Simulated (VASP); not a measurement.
# SnCl2 (R3m) in VASP: a series of runs

The runs below take SnCl2 through single point, with PBE, HSE06.

All numbers are computed with VASP 6.6.1; they aren't measurements. Logs are shortened: lines on timing, memory, paths and dates and some standing lists are left out, and cuts for length are marked.

**1. The cell of the first run**

Symmetry: R3m, No. 160, trigonal system. The conventional cell has a = 4.008 Å, b = 4.008 Å, c = 18.732 Å, α = 90.00°, β = 90.00°, γ = 120.00°. Within 3.8 Å of Sn (site symmetry 3m) lie 6 Cl at 2.87 Å. Cl (site symmetry 3m) has 3 Sn at 2.87 Å and 4 Cl at 3.40 to 3.66 Å within 3.8 Å. Cl (site symmetry 3m) has 3 Sn at 2.87 Å and 4 Cl at 3.40 to 3.66 Å within 3.8 Å.

**2. Single point, PBE**

File INCAR:

```
SYSTEM = SnCl2
  PREC = Accurate
  ENCUT = 520
  EDIFF = 1E-6
  ISMEAR = 0
  SIGMA = 0.01
  LREAL = .False.
  LASPH = .True.
  NELM = 100
  ALGO = Normal
  ISIF = 2
  LWAVE = .False.
  LCHARG = .False.
  GGA = PE
  NBANDS = 21
```

File KPOINTS:

```
Automatic mesh
0
Gamma
  6 6 6
  0 0 0
```

File POSCAR:

```
SnCl2
1.0
    2.0039346333      1.1569722000      6.2438445291
   -2.0039346333      1.1569722000      6.2438445291
    0.0000000000     -2.3139444000      6.2438445291
Sn Cl
1 2
Direct
    0.0000828255      0.0000828255      0.0000828255
    0.4241129295      0.4241129295      0.4241129295
    0.2424709117      0.2424709117      0.2424709117
```

Potentials or basis: VASP PAW PBE potentials, release 64 (Sn_d, Cl).

The run is started by

```bash
cat potpaw_PBE.64/Sn_d/POTCAR potpaw_PBE.64/Cl/POTCAR > POTCAR
mpirun -np 1 vasp_std > vasp.out
```

OUTCAR:

```text
SYSTEM = SnCl2
   PREC = Accurate
   ENCUT = 520
   EDIFF = 1E-6
   ISMEAR = 0
   LREAL = .False.
   LASPH = .True.
   NELM = 100
   ISIF = 2
   GGA = PE

 ion  position               nearest neighbor table
   1  0.000  0.000  0.000-   2 2.87   2 2.87   2 2.87   3 2.87   3 2.87   3 2.87
   2  0.424  0.424  0.424-   1 2.87   1 2.87   1 2.87
   3  0.242  0.242  0.242-   1 2.87   1 2.87   1 2.87

  LATTYP: Found a trigonal (rhomboedric) cell.
 ALAT       =     6.6588237092
 COS(alpha) =     0.8188651301

  Lattice vectors:

 A1 = (   2.0039346333,   1.1569722000,   6.2438445291)
 A2 = (  -2.0039346333,   1.1569722000,   6.2438445291)
 A3 = (   0.0000000000,  -2.3139444000,   6.2438445291)

Analysis of symmetry for initial positions (statically):
=====================================================================
 Subroutine PRICEL returns:
 Original cell was already a primitive cell.

 Routine SETGRP: Setting up the symmetry group for a
 trigonal (rhombohedral) supercell.

 Subroutine GETGRP returns: Found  6 space group operations
 (whereof  6 operations were pure point group operations)
 out of a pool of 12 trial point group operations.

The static configuration has the point symmetry C_3v.

Analysis of symmetry for dynamics (positions and initial velocities):
=====================================================================
 Subroutine PRICEL returns:
 Original cell was already a primitive cell.

 Routine SETGRP: Setting up the symmetry group for a
 trigonal (rhombohedral) supercell.

 Subroutine GETGRP returns: Found  6 space group operations
 (whereof  6 operations were pure point group operations)
 out of a pool of 12 trial point group operations.

The dynamic configuration has the point symmetry C_3v.

 Subroutine INISYM returns: Found  6 space group operations
 (whereof  6 operations are pure point group operations),
 and found     1 'primitive' translations

----------------------------------------------------------------------------------------

                                     Primitive cell

  volume of cell :      86.8580

  direct lattice vectors                    reciprocal lattice vectors
     2.003934633  1.156972200  6.243844529     0.249509137  0.144054167  0.053385912
    -2.003934633  1.156972200  6.243844529    -0.249509137  0.144054167  0.053385912
     0.000000000 -2.313944400  6.243844529     0.000000000 -0.288108334  0.053385912

  length of vectors
     6.658823709  6.658823709  6.658823709     0.293012744  0.293012744  0.293012743

  position of ions in fractional coordinates (direct lattice)
     0.000082826  0.000082826  0.000082826
     0.424112929  0.424112929  0.424112929
     0.242470912  0.242470912  0.242470912

  ion indices of the primitive-cell ions
   primitive index   ion index
                 1           1
                 2           2
                 3           3

----------------------------------------------------------------------------------------

 KPOINTS: Automatic mesh

Automatic generation of k-mesh.
 Grid dimensions read from file:
 generate k-points for:    6    6    6

 Generating k-lattice:

  Cartesian coordinates                     Fractional coordinates (reciprocal lattice)
     0.041584856  0.024009028  0.008897652     0.166666667 -0.000000000 -0.000000000
    -0.041584856  0.024009028  0.008897652    -0.000000000  0.166666667 -0.000000000
     0.000000000 -0.048018056  0.008897652    -0.000000000 -0.000000000  0.166666667

  Length of vectors
     0.048835457  0.048835457  0.048835457

  Shift w.r.t. Gamma in fractional coordinates (k-lattice)
     0.000000000  0.000000000  0.000000000

 Subroutine IBZKPT returns following result:
 ===========================================

 Found     32 irreducible k-points:

 Following reciprocal coordinates:
            Coordinates               Weight
  0.000000  0.000000  0.000000      1.000000
  0.166667 -0.000000 -0.000000      6.000000
  0.333333  0.000000 -0.000000      6.000000
  0.500000 -0.000000 -0.000000      3.000000
  0.166667  0.166667 -0.000000      6.000000
  0.333333  0.166667 -0.000000     12.000000
[... 16 lines left out ...]
  0.500000  0.500000  0.166667      6.000000
 -0.333333  0.500000  0.166667     12.000000
 [... further k-points ...]
   k-points           NKPTS =     32   k-points in BZ     NKDIM =     32   number of bands    NBANDS=     21
   number of dos      NEDOS =    301   number of ions     NIONS =      3
   total plane-waves  NPLWV = 125000
   dimension x,y,z NGX =    50 NGY =   50 NGZ =   50
   dimension x,y,z NGXF=   100 NGYF=  100 NGZF=  100
   ions per type =               1   2
   NGX,Y,Z   is equivalent  to a cutoff of  12.48, 12.48, 12.48 a.u.
   NGXF,Y,Z  is equivalent  to a cutoff of  24.97, 24.97, 24.97 a.u.
 SYSTEM =  SnCl2
   PREC   = accura    normal or accurate (medium, high low for compatibility)
   ISTART =      0    job   : 0-new  1-cont  2-samecut
   ICHARG =      2    charge: 1-file 2-atom 10-const
   ISPIN  =      1    spin polarized calculation?
   LNONCOLLINEAR =      F non collinear calculations
   LSORBIT =      F    spin-orbit coupling
   LASPH  =      T    aspherical Exc in radial PAW
   ENCUT  =  520.0 eV  38.22 Ry    6.18 a.u.  12.38 12.38 12.38*2*pi/ulx,y,z
   NELM   =    100;   NELMIN=  2; NELMDL= -5     # of ELM steps
   EDIFF  = 0.1E-05   stopping-criterion for ELM
   LREAL  =      F    real-space projection
[... 7 lines left out ...]
   TEBEG  =    0.0;   TEEND  =   0.0 temperature during run
   PSTRESS=    0.0 pullay stress
   NELECT =      28.0000    total number of electrons
   NUPDOWN=      -1.0000    fix difference up-down
   EMIN   =  10.00;   EMAX   =-10.00  energy-range for DOS
   EFERMI =   0.00;   METHOD = LEGACY
   ISMEAR =     0;   SIGMA  =   0.01  broadening in eV -4-tet -1-fermi 0-gaus
   EFERMI_NEDOS =   21; number of points for ismear=-14 and -15
   IALGO  =     38    algorithm
   IMIX   =      4    mixing-type and parameters
     AMIX     =   0.40;   BMIX     =  1.00
     AMIX_MAG =   1.60;   BMIX_MAG =  1.00
  volume/ion in A,a.u.               =      28.95       195.38
  Fermi-wavevector in a.u.,A,eV,Ry     =   1.122512  2.121240 17.143786  1.260033
  Thomas-Fermi vector in A             =   2.259172
   LORBIT       =      0    0 simple, 1 ext, 2 COOP (PROOUT), +10 PAW based schemes
   GGA     = PE    functional components
   LHFCALC =     F    Hartree Fock is set to
   AEXX    =    0.0000 exact exchange contribution
   IVDW    =     0    specifies the selected vdW correction
   LEPSILON=     F    determine dielectric tensor
   LRPA    =     F    only Hartree local field effects (RPA)
 non-spin polarized calculation
 Gauss-broadening in eV      SIGMA  =   0.01
  energy-cutoff  :      520.00
  volume of cell :       86.86
 maximum number of plane-waves:      2381
 NGX is ok and might be reduce to    50
   NGX = 25   NGY = 25   NGZ = 25

 number of electron      28.0000001 magnetization

 Free energy of the ion-electron system (eV)
  ---------------------------------------------------
  ext. energy  EPLUGINS =         0.00000000
  ---------------------------------------------------
  free energy    TOTEN  =       -10.10710492 eV

  energy without entropy =      -10.10710492  energy(sigma->0) =      -10.10710492

 E-fermi :   2.0901     XC(G=0):  -8.4074

 val. band max:        1.9965544810   @ k =  -0.1667   0.1667   0.0000
 cond. band min:       4.5158536310   @ k =   0.5000  -0.0000  -0.0000
 fundamental gap:      2.5192991500
 Fermi energy:         2.0900645596

 k-point     1 :       0.0000    0.0000    0.0000
  band No.  band energies     occupation
      1     -18.6245      2.00000
      2     -18.6245      2.00000
      3     -18.5887      2.00000
      4     -18.5778      2.00000
      5     -18.5778      2.00000
      6     -12.4346      2.00000
[... 13 lines left out ...]
     20      11.9380      0.00000
     21      11.9380      0.00000

 k-point     2 :       0.1667   -0.0000   -0.0000
  band No.  band energies     occupation
      1     -18.6266      2.00000
      2     -18.6178      2.00000
      3     -18.5849      2.00000
      4     -18.5839      2.00000
      5     -18.5787      2.00000
      6     -12.3345      2.00000
[... 13 lines left out ...]
     20      11.3750      0.00000
     21      12.2414      0.00000

 k-point     3 :       0.3333    0.0000   -0.0000
  band No.  band energies     occupation
      1     -18.6315      2.00000
      2     -18.6045      2.00000
      3     -18.5960      2.00000
      4     -18.5807      2.00000
      5     -18.5766      2.00000
      6     -12.1169      2.00000
[... 13 lines left out ...]
     20      11.6153      0.00000
     21      12.5157      0.00000

 k-point     4 :       0.5000   -0.0000   -0.0000
  band No.  band energies     occupation
      1     -18.6342      2.00000
      2     -18.6020      2.00000
      3     -18.5978      2.00000
      4     -18.5817      2.00000
      5     -18.5723      2.00000
      6     -11.9967      2.00000
[... 13 lines left out ...]
     20      11.7551      0.00000
     21      12.5704      0.00000

 k-point     5 :       0.1667    0.1667   -0.0000
  band No.  band energies     occupation
      1     -18.6266      2.00000
      2     -18.6178      2.00000
      3     -18.5849      2.00000
      4     -18.5839      2.00000
      5     -18.5788      2.00000
      6     -12.3238      2.00000
[... 13 lines left out ...]
     20      11.3938      0.00000
     21      12.1050      0.00000
[... 382 lines left out ...]
     20      11.2523      0.00000
     21      12.3591      0.00000

 k-point    22 :      -0.1667    0.3333    0.1667
  band No.  band energies     occupation
      1     -18.6277      2.00000
      2     -18.6034      2.00000
      3     -18.5998      2.00000
      4     -18.5838      2.00000
      5     -18.5731      2.00000
      6     -11.9859      2.00000
[... 13 lines left out ...]
     20      11.5387      0.00000
     21      12.8042      0.00000

 k-point    23 :       0.5000    0.5000    0.1667
  band No.  band energies     occupation
      1     -18.6315      2.00000
      2     -18.6045      2.00000
      3     -18.5961      2.00000
      4     -18.5807      2.00000
      5     -18.5766      2.00000
      6     -12.0210      2.00000
[... 13 lines left out ...]
     20      11.4637      0.00000
     21      11.9814      0.00000

 k-point    24 :      -0.3333    0.5000    0.1667
  band No.  band energies     occupation
      1     -18.6277      2.00000
      2     -18.6034      2.00000
      3     -18.5999      2.00000
      4     -18.5838      2.00000
      5     -18.5731      2.00000
      6     -11.9321      2.00000
[... 13 lines left out ...]
     20      11.2545      0.00000
     21      12.2951      0.00000

 [... further k-points ...]

------------------------ aborting loop because EDIFF is reached ----------------------------------------

  FORCE on cell =-STRESS in cart. coord.  units (eV):
  Direction    XX          YY          ZZ          XY          YZ          ZX
  --------------------------------------------------------------------------------------
  -------------------------------------------------------------------------------------
  Total        0.9615361      0.9615361      0.8674622      0.0000000      0.0000000      0.0000000
  in kB       17.7364358     17.7364358     16.0011546      0.0000000      0.0000000      0.0000000
  external PRESSURE =      17.1580087 kB  Pullay stress =       0.0000000 kB

 VOLUME and BASIS-vectors are now :
 -----------------------------------------------------------------------------
  energy-cutoff  :      520.00
  volume of cell :       86.86
      direct lattice vectors                 reciprocal lattice vectors
     2.003934633  1.156972200  6.243844529     0.249509137  0.144054167  0.053385912
    -2.003934633  1.156972200  6.243844529    -0.249509137  0.144054167  0.053385912
     0.000000000 -2.313944400  6.243844529     0.000000000 -0.288108334  0.053385912

 POSITION                                       TOTAL-FORCE (eV/Angst)
 -----------------------------------------------------------------------------------
      0.00000      0.00000      0.00155         0.000000      0.000000     -0.005768
      0.00000      0.00000      7.94429         0.000000     -0.000000      0.023725
      0.00000      0.00000      4.54185         0.000000     -0.000000     -0.017957
 -----------------------------------------------------------------------------------
    total drift:                               -0.000000     -0.000000     -0.000063

  FREE ENERGIE OF THE ION-ELECTRON SYSTEM (eV)
  ---------------------------------------------------
  free  energy   TOTEN  =       -10.1071049232 eV

  energy  without entropy=      -10.1071049232  energy(sigma->0) =      -10.10710492
```

Wall time 73 s (1 thread of Intel Xeon 6975P-C (Granite Rapids), shared host); peak memory 0.35 GiB.

Results:

* Free energy: -10.1071 eV
* Pressure: 1.7 GPa
* Largest force: 0.024 eV/Å
* Band gap on the k mesh: 2.52 eV (least direct gap 2.78 eV)

Forces in eV/Å, atoms in the order of the input:
```
Sn   0.000  0.000 -0.006
Cl   0.000  0.000  0.024
Cl   0.000  0.000 -0.018
```

Levels at points of the mesh, in eV from the valence-band top:
```csv
k point,band 12,band 13,band 14,band 15,band 16,band 17
"(0.00, 0.00, 0.00)",-1.55,-1.33,-1.14,3.48,4.55,4.55
"(0.50, 0.00, 0.00)",-1.87,-1.33,-0.46,2.52,4.53,4.78
"(0.50, 0.50, 0.00)",-1.61,-1.58,-0.23,2.79,4.50,4.53
"(0.50, 0.50, 0.50)",-1.40,-1.40,-0.17,2.96,4.50,4.50
```

Caveat: spin-orbit coupling is left out, which moves the levels of the heavy elements. A k mesh can miss the band edges.

[end of part 1 of 2]
